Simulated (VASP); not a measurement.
# Gd2SO2 (P-3m1) in VASP: a series of runs

Runs on Gd2SO2. Level: LDA+U. Tasks: single point.

Program: VASP 6.6.1. These are calculated values, not measurements. Logs are shortened: lines on timing, memory, paths and dates and some standing lists are left out, and cuts for length are marked.

**1. The cell of the first run**

Symmetry: P-3m1, No. 164, trigonal system. The conventional cell has a = 3.874 Å, b = 3.874 Å, c = 6.598 Å, α = 90.00°, β = 90.00°, γ = 120.00°. Within 3.1 Å of Gd (site symmetry 3m) lie 4 O at 2.31 Å and 3 S at 2.90 Å. Within 3.1 Å of O (site symmetry 3m) lie 4 Gd at 2.31 Å and 3 O at 2.82 Å. Within 3.9 Å of S (site symmetry -3m) lie 6 Gd at 2.90 Å and 6 O at 3.31 Å and 6 S at 3.87 Å.

**2. Single point, LDA+U, collinear spin**

The input, INCAR:

```
PREC = Accurate ; ENCUT = 520
EDIFF = 1E-6 ; ISMEAR = 0
SIGMA = 0.05 ; LREAL = F
LASPH = T ; NELM = 150
ALGO = Normal ; ISIF = 2
LWAVE = F ; LCHARG = F
ISPIN = 2 ; MAGMOM = 4.92 4.92 -0.04 -0.04 -0.02
LORBIT = 11 ; LMAXMIX = 6
LDAU = T ; LDAUTYPE = 2
LDAUL = 3 -1 -1 ; LDAUU = 6 0 0
LDAUJ = 0 0 0 ; LDAUPRINT = 1
GGA = CA ; NBANDS = 39
```

The input, KPOINTS:

```
regular mesh
0
Gamma
  6 6 3
```

The input, POSCAR:

```
Gd2SO2
1.0
    3.8735225400      0.0000000000      0.0000000000
   -1.9367612700      3.3545689200      0.0000000000
    0.0000000000      0.0000000000      6.5975458700
Gd O S
2 2 1
Direct
    0.3333333333      0.6666666667      0.2800000000
    0.6666666667      0.3333333333      0.7200000000
    0.3333333333      0.6666666667      0.6300000000
    0.6666666667      0.3333333333      0.3700000000
    0.0000000000      0.0000000000      0.0000000000
```

Potentials or basis: VASP PAW PBE potentials, release 64 (Gd, O, S).

Run with:

```console
> cat potpaw_PBE.64/Gd/POTCAR potpaw_PBE.64/O/POTCAR potpaw_PBE.64/S/POTCAR > POTCAR
> mpirun -np 1 vasp_std > vasp.out
```

OUTCAR:

```text
PREC = Accurate
   ENCUT = 520
   EDIFF = 1E-6
   ISMEAR = 0
   LREAL = F
   LASPH = T
   NELM = 150
   ISIF = 2
   ISPIN = 2
   LORBIT = 11
   GGA = CA

 ion  position               nearest neighbor table
   1  0.333  0.667  0.280-   3 2.31   4 2.31   4 2.31   4 2.31   5 2.90   5 2.90   5 2.90
   2  0.667  0.333  0.720-   4 2.31   3 2.31   3 2.31   3 2.31   5 2.90   5 2.90   5 2.90
   3  0.333  0.667  0.630-   1 2.31   2 2.31   2 2.31   2 2.31
   4  0.667  0.333  0.370-   2 2.31   1 2.31   1 2.31   1 2.31
   5  0.000  0.000  0.000-   1 2.90   2 2.90   2 2.90   1 2.90   2 2.90   1 2.90

  LATTYP: Found a hexagonal cell.
 ALAT       =     3.8735225400
 C/A-ratio  =     1.7032418947

  Lattice vectors:

 A1 = (   3.8735225400,   0.0000000000,   0.0000000000)
 A2 = (  -1.9367612700,   3.3545689200,   0.0000000000)
 A3 = (   0.0000000000,   0.0000000000,   6.5975458700)

Analysis of symmetry for initial positions (statically):
=====================================================================
 Subroutine PRICEL returns:
 Original cell was already a primitive cell.

 Routine SETGRP: Setting up the symmetry group for a
 hexagonal supercell.

 Subroutine GETGRP returns: Found 12 space group operations
 (whereof 12 operations were pure point group operations)
 out of a pool of 24 trial point group operations.

The static configuration has the point symmetry D_3d.

Analysis of symmetry for dynamics (positions and initial velocities):
=====================================================================
 Subroutine PRICEL returns:
 Original cell was already a primitive cell.

 Routine SETGRP: Setting up the symmetry group for a
 hexagonal supercell.

 Subroutine GETGRP returns: Found 12 space group operations
 (whereof 12 operations were pure point group operations)
 out of a pool of 24 trial point group operations.

The dynamic configuration has the point symmetry D_3d.

Analysis of structural, dynamic, and magnetic symmetry:
=====================================================================
 Subroutine PRICEL returns:
 Original cell was already a primitive cell.

 Routine SETGRP: Setting up the symmetry group for a
 hexagonal supercell.

 Subroutine GETGRP returns: Found 12 space group operations
 (whereof 12 operations were pure point group operations)
 out of a pool of 24 trial point group operations.

The overall configuration has the point symmetry D_3d.

 Subroutine INISYM returns: Found 12 space group operations
 (whereof 12 operations are pure point group operations),
 and found     1 'primitive' translations

----------------------------------------------------------------------------------------

                                     Primitive cell

[... 185 lines left out ...]
 -0.0000 -0.0000 -0.0002 -0.0000  0.0000  0.9923 -0.0000
 -0.0000  0.0000  0.0000 -0.0000 -0.0000 -0.0000  0.9925

spin component  2

  0.0109 -0.0000 -0.0000  0.0051  0.0000 -0.0000  0.0000
 -0.0000  0.0066  0.0000  0.0000 -0.0006  0.0000  0.0000
 -0.0000  0.0000  0.0069 -0.0000  0.0000 -0.0006 -0.0000
  0.0051  0.0000 -0.0000  0.0116 -0.0000 -0.0000  0.0000
  0.0000 -0.0006  0.0000 -0.0000  0.0069  0.0000 -0.0000
 -0.0000  0.0000 -0.0006 -0.0000  0.0000  0.0066  0.0000
  0.0000  0.0000 -0.0000  0.0000 -0.0000  0.0000  0.0056

 occupancies and eigenvectors

  o =  0.0056  v =  0.0000  0.0000  0.0000  0.0000  0.0000  0.0000  0.0000 -0.0000 -0.0000 -0.0000  0.0000 -0.0000  0.0000 -1.0000      0.0000  0.0000  0.0000  0.0000  0.0000  0.0000  0.0000  0.0000  0.0000  0.0000  0.0000  0.0000  0.0000  0.0000
  o =  0.0061  v =  0.0000  0.0000  0.0000  0.0000  0.0000  0.0000  0.0000  0.7284  0.0000 -0.0000 -0.6851  0.0000 -0.0000 -0.0000      0.0000  0.0000  0.0000  0.0000  0.0000  0.0000  0.0000  0.0000  0.0000  0.0000  0.0000  0.0000  0.0000  0.0000
  o =  0.0061  v =  0.0000  0.0000  0.0000  0.0000  0.0000  0.0000  0.0000  0.0000 -0.0000  0.6032 -0.0000 -0.0000  0.7976  0.0000      0.0000  0.0000  0.0000  0.0000  0.0000  0.0000  0.0000  0.0000  0.0000  0.0000  0.0000  0.0000  0.0000  0.0000
  o =  0.0061  v =  0.0000  0.0000  0.0000  0.0000  0.0000  0.0000  0.0000 -0.0000 -0.7976 -0.0000  0.0000 -0.6032 -0.0000  0.0000      0.0000  0.0000  0.0000  0.0000  0.0000  0.0000  0.0000  0.0000  0.0000  0.0000  0.0000  0.0000  0.0000  0.0000
  o =  0.0073  v =  0.0000  0.0000  0.0000  0.0000  0.0000  0.0000  0.0000  0.0000 -0.0000 -0.7976 -0.0000  0.0000  0.6032 -0.0000      0.0000  0.0000  0.0000  0.0000  0.0000  0.0000  0.0000  0.0000  0.0000  0.0000  0.0000  0.0000  0.0000  0.0000
  o =  0.0073  v =  0.0000  0.0000  0.0000  0.0000  0.0000  0.0000  0.0000 -0.0000 -0.6032  0.0000  0.0000  0.7976 -0.0000 -0.0000      0.0000  0.0000  0.0000  0.0000  0.0000  0.0000  0.0000  0.0000  0.0000  0.0000  0.0000  0.0000  0.0000  0.0000
  o =  0.0164  v =  0.0000  0.0000  0.0000  0.0000  0.0000  0.0000  0.0000 -0.6851  0.0000  0.0000 -0.7284 -0.0000  0.0000 -0.0000      0.0000  0.0000  0.0000  0.0000  0.0000  0.0000  0.0000  0.0000  0.0000  0.0000  0.0000  0.0000  0.0000  0.0000
  o =  0.9920  v =  0.7862  0.0000 -0.0000 -0.6180  0.0000 -0.0000  0.0000  0.0000  0.0000  0.0000  0.0000  0.0000  0.0000  0.0000      0.0000  0.0000  0.0000  0.0000  0.0000  0.0000  0.0000  0.0000  0.0000  0.0000  0.0000  0.0000  0.0000  0.0000
  o =  0.9922  v =  0.0000  0.0000  0.4064 -0.0000  0.0000  0.9137  0.0000  0.0000  0.0000  0.0000  0.0000  0.0000  0.0000  0.0000      0.0000  0.0000  0.0000  0.0000  0.0000  0.0000  0.0000  0.0000  0.0000  0.0000  0.0000  0.0000  0.0000  0.0000
  o =  0.9922  v =  0.0000 -0.9137  0.0000 -0.0000 -0.4064  0.0000 -0.0000  0.0000  0.0000  0.0000  0.0000  0.0000  0.0000  0.0000      0.0000  0.0000  0.0000  0.0000  0.0000  0.0000  0.0000  0.0000  0.0000  0.0000  0.0000  0.0000  0.0000  0.0000
  o =  0.9925  v =  0.0000  0.0000  0.0000 -0.0000 -0.0000 -0.0000 -1.0000  0.0000  0.0000  0.0000  0.0000  0.0000  0.0000  0.0000      0.0000  0.0000  0.0000  0.0000  0.0000  0.0000  0.0000  0.0000  0.0000  0.0000  0.0000  0.0000  0.0000  0.0000
  o =  0.9928  v = -0.0000  0.0000  0.9137  0.0000 -0.0000 -0.4064  0.0000  0.0000  0.0000  0.0000  0.0000  0.0000  0.0000  0.0000      0.0000  0.0000  0.0000  0.0000  0.0000  0.0000  0.0000  0.0000  0.0000  0.0000  0.0000  0.0000  0.0000  0.0000
  o =  0.9928  v =  0.0000  0.4064 -0.0000 -0.0000 -0.9137  0.0000  0.0000  0.0000  0.0000  0.0000  0.0000  0.0000  0.0000  0.0000      0.0000  0.0000  0.0000  0.0000  0.0000  0.0000  0.0000  0.0000  0.0000  0.0000  0.0000  0.0000  0.0000  0.0000
  o =  0.9963  v = -0.6180 -0.0000  0.0000 -0.7862  0.0000  0.0000  0.0000  0.0000  0.0000  0.0000  0.0000  0.0000  0.0000  0.0000      0.0000  0.0000  0.0000  0.0000  0.0000  0.0000  0.0000  0.0000  0.0000  0.0000  0.0000  0.0000  0.0000  0.0000

 number of electron      53.9999984 magnetization      13.9999612

 Free energy of the ion-electron system (eV)
  ---------------------------------------------------
  ext. energy  EPLUGINS =         0.00000000
  ---------------------------------------------------
  free energy    TOTEN  =       -54.97615478 eV

  energy without entropy =      -54.97615478  energy(sigma->0) =      -54.97615478

 E-fermi :   2.8285     XC(G=0): -11.1390

 val. band max:        2.5972268478   @ k =   0.0000   0.0000   0.3333
 cond. band min:       5.2764821712   @ k =   0.3333   0.3333   0.0000
 fundamental gap:      2.6792553234
 Fermi energy:         2.8285372694

 spin component 1

 k-point     1 :       0.0000    0.0000    0.0000
  band No.  band energies     occupation
      1     -40.3782      1.00000
      2     -40.3385      1.00000
      3     -18.6069      1.00000
      4     -17.8641      1.00000
      5     -17.8641      1.00000
      6     -17.7817      1.00000
[... 703 lines left out ...]
     38       8.1473      0.00000
     39       8.9403      0.00000
 Fermi energy:         2.8285372694

 spin component 2

 k-point     1 :       0.0000    0.0000    0.0000
  band No.  band energies     occupation
      1     -37.5294      1.00000
      2     -37.4757      1.00000
      3     -16.9993      1.00000
      4     -15.8070      1.00000
      5     -15.8070      1.00000
      6     -15.7163      1.00000
[... 703 lines left out ...]
     38       8.9292      0.00000
     39       9.8476      0.00000

------------------------ aborting loop because EDIFF is reached ----------------------------------------

  FORCE on cell =-STRESS in cart. coord.  units (eV):
  Direction    XX          YY          ZZ          XY          YZ          ZX
  --------------------------------------------------------------------------------------
  -------------------------------------------------------------------------------------
  Total       -3.3420867     -3.3420867     -2.4326333      0.0000000      0.0000000     -0.0000000
  in kB      -62.4601566    -62.4601565    -45.4634090      0.0000000      0.0000000     -0.0000000
  external PRESSURE =     -56.7945740 kB  Pullay stress =       0.0000000 kB

 VOLUME and BASIS-vectors are now :
 -----------------------------------------------------------------------------
  energy-cutoff  :      520.00
  volume of cell :       85.73
      direct lattice vectors                 reciprocal lattice vectors
     3.873522540  0.000000000  0.000000000     0.258162948  0.149050448  0.000000000
    -1.936761270  3.354568920  0.000000000     0.000000000  0.298100896  0.000000000
     0.000000000  0.000000000  6.597545870     0.000000000  0.000000000  0.151571512

 POSITION                                       TOTAL-FORCE (eV/Angst)
 -----------------------------------------------------------------------------------
     -0.00000      2.23638      1.84731        -0.000000      0.000000      0.318054
      1.93676      1.11819      4.75023         0.000000      0.000000     -0.318054
     -0.00000      2.23638      4.15645         0.000000      0.000000     -0.011671
      1.93676      1.11819      2.44109        -0.000000     -0.000000      0.011671
      0.00000      0.00000      0.00000        -0.000000      0.000000      0.000000
 -----------------------------------------------------------------------------------
    total drift:                               -0.000000      0.000000     -0.000000

  FREE ENERGIE OF THE ION-ELECTRON SYSTEM (eV)
  ---------------------------------------------------
  free  energy   TOTEN  =       -54.9761547842 eV

  energy  without entropy=      -54.9761547842  energy(sigma->0) =      -54.97615478

 total charge

# of ion       s       p       d       f       tot
--------------------------------------------------
    1        2.024   5.620   0.491   6.997  15.132
    2        2.024   5.620   0.491   6.997  15.132
    3        1.547   3.451   0.000   0.000   4.999
    4        1.547   3.451   0.000   0.000   4.999
    5        1.305   2.454   0.000   0.000   3.759
--------------------------------------------------
tot          8.448  20.596   0.981  13.995  44.020

 magnetization (x)

# of ion       s       p       d       f       tot
--------------------------------------------------
    1       -0.003  -0.065   0.040   6.891   6.863
    2       -0.003  -0.065   0.040   6.891   6.863
    3       -0.003  -0.029   0.000   0.000  -0.032
    4       -0.003  -0.029   0.000   0.000  -0.032
    5       -0.003  -0.023   0.000   0.000  -0.025
--------------------------------------------------
tot         -0.016  -0.211   0.081  13.782  13.636
```

It took 2.4 min on 1 thread of Intel Xeon 6975P-C (Granite Rapids), shared host; peak memory 0.25 GiB.

Results:

| Item | Value |
| --- | --- |
| Free energy | -54.9762 eV |
| Pressure | -5.7 GPa |
| Largest force | 0.318 eV/Å |
| Band gap on the k mesh | 2.68 eV (least direct gap 3.06 eV) |
| Net moment | 14.00 μB per cell |
| Site moments | Gd +6.86; O -0.03; S -0.03 μB |
| Valence electrons inside the program's atomic spheres | Gd 15.13; O 5.00; S 3.76 |

Forces on the atoms (eV/Å):
```
Gd   0.000  0.000  0.318
Gd   0.000  0.000 -0.318
O    0.000  0.000 -0.012
O    0.000  0.000  0.012
S    0.000  0.000  0.000
```

Eigenvalues of the final occupation matrices:
| site | spin | trace | eigenvalues |
| --- | --- | --- | --- |
| site 1 f | 1 | 6.95 | 0.99 0.99 0.99 0.99 0.99 0.99 1.00 |
| site 1 f | 2 | 0.06 | 0.01 0.01 0.01 0.01 0.01 0.01 0.02 |
| site 2 f | 1 | 6.95 | 0.99 0.99 0.99 0.99 0.99 0.99 1.00 |
| site 2 f | 2 | 0.06 | 0.01 0.01 0.01 0.01 0.01 0.01 0.02 |

Caveat: the cell stands under tension; the PAW data sets were made with another functional, which shifts forces and pressure a little; spin-orbit coupling is left out, which moves the levels of the heavy elements. A k mesh can miss the band edges.

**3. Single point, LDA+U, collinear spin, antiferromagnetic start**

The input, INCAR:

```
ALGO     = Normal         # electronic algorithm
EDIFF    = 1E-6           # SCF threshold, eV
ENCUT    = 520            # plane-wave cutoff, eV
GGA      = CA             # functional
ISIF     = 2              # what is computed and relaxed
ISMEAR   = 0              # smearing method
ISPIN    = 2              # spin polarisation
LASPH    = True           # aspherical terms in the spheres
LCHARG   = True           # write CHGCAR
LDAU     = True           # DFT+U
LDAUJ    = 0 0 0        
LDAUL    = 3 -1 -1        # shell
LDAUPRINT= 1            
LDAUTYPE = 2            
LDAUU    = 6 0 0          # U, eV
LELF     = True           # ELF
LMAXMIX  = 6              # l up to which the mixer works
LORBIT   = 11             # projections on sites
LREAL    = False          # projectors in reciprocal space
LVHAR    = True         
LWAVE    = False          # write WAVECAR
MAGMOM   = 6.86 -6.86 0.02 -0.02 0 # initial moments
NBANDS   = 39             # bands
NELM     = 150            # most SCF steps
PREC     = Accurate       # precision mode
SIGMA    = 0.05           # smearing width, eV
```

The input, KPOINTS:

```
k-points
0
Gamma
  6 6 3
```

POSCAR is that of step 2.

Potentials or basis: VASP PAW PBE potentials, release 64 (Gd, O, S).

Run with:

```console
> cat potpaw_PBE.64/Gd/POTCAR potpaw_PBE.64/O/POTCAR potpaw_PBE.64/S/POTCAR > POTCAR
> mpirun -np 1 vasp_std > vasp.out
```

Wall time 2.4 min (1 thread of Intel Xeon 6975P-C (Granite Rapids), shared host); peak memory 0.24 GiB.

The run converged. Its results:

```yaml
Free_energy: -54.9810 eV
Pressure: -5.8 GPa
Largest_force: 0.321 eV/Å
Band_gap_on_the_k_mesh: 2.91 eV (least direct gap 3.17 eV)
Net_moment: 0.00 μB per cell
Site_moments: Gd +6.87, -6.87; O +0.02, -0.02; S +0.00 μB
Valence_electrons_inside_the_program's_atomic_spheres: Gd 15.13; O 5.00; S 3.76
```

Forces on the atoms (eV/Å):
```
Gd   0.000  0.000  0.321
Gd   0.000  0.000 -0.321
O    0.000  0.000 -0.013
O    0.000  0.000  0.013
S    0.000  0.000  0.000
```

Stress tensor (GPa, compression positive):
```
-6.33  0.00  0.00
 0.00 -6.33  0.00
 0.00  0.00 -4.66
```

Levels at points of the mesh, in eV from the valence-band top:
Spin up:
```csv
k point,band 24,band 25,band 26,band 27,band 28,band 29,band 30,band 31
"(0.00, 0.00, 0.00)",-2.81,-0.23,-0.07,-0.07,3.10,4.21,4.21,4.63
"(0.50, 0.00, 0.00)",-1.57,-1.40,-0.87,-0.85,3.24,4.66,5.07,5.07
```
Spin down:
```tsv
k point	band 24	band 25	band 26	band 27	band 28	band 29	band 30	band 31
(0.00, 0.00, 0.00)	-2.81	-0.23	-0.07	-0.07	3.10	4.21	4.21	4.63
(0.50, 0.00, 0.00)	-1.57	-1.40	-0.87	-0.85	3.24	4.66	5.07	5.07
```

Eigenvalues of the final occupation matrices:
```tsv
site	spin	trace	eigenvalues
site 1 f	1	6.95	0.99 0.99 0.99 0.99 0.99 0.99 1.00
site 1 f	2	0.06	0.01 0.01 0.01 0.01 0.01 0.01 0.02
site 2 f	1	0.06	0.01 0.01 0.01 0.01 0.01 0.01 0.02
site 2 f	2	6.95	0.99 0.99 0.99 0.99 0.99 0.99 1.00
```

Caveat: the cell stands under tension; the PAW data sets were made with another functional, which shifts forces and pressure a little; spin-orbit coupling is left out, which moves the levels of the heavy elements. The state reached can hang on the start; a lower one may exist.
